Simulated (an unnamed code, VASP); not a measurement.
## KVB3: VASP beside the unnamed code

```
V B K
1.0
     3.93346    0.00000    0.00000
     0.00000    3.93346    0.00000
     0.00000    0.00000    3.93346
V B K
1 3 1
Cartesian
  1.9667 1.9667 1.9667
  1.9667 1.9667 0.0000
  0.0000 1.9667 1.9667
  1.9667 0.0000 1.9667
  0.0000 0.0000 0.0000
```

The cell was built by a generator and needn't be a form met in nature.

Alike in both runs: task single point; functional PBE; k mesh 5 × 5 × 5; no spin polarisation.

|  | VASP | unnamed code |
| --- | --- | --- |
| version | VASP 6.6.1 | unnamed code |
| potentials or method | VASP PAW PBE potentials, release 64 (V_sv, B, K_sv) | PAW plane waves |
| plane-wave cutoff (eV) | 520 | 420 |
| occupations | fermi-dirac, width 0.1 eV | fermi-dirac |
| valence electrons in the cell | 31 | 31 |

|  | VASP | unnamed code | unnamed code less VASP |
| --- | --- | --- | --- |
| gap on the k mesh at the Fermi level (eV) | none | none | - |
| pressure (GPa) | 26.9 | 26.6 | -0.35 |

A gap of «none» marks a metal or a gap that the smearing closes.

Caveats: so large a pressure means that the cell lies far from this level's equilibrium, or that cutoff or potentials fall short (VASP).
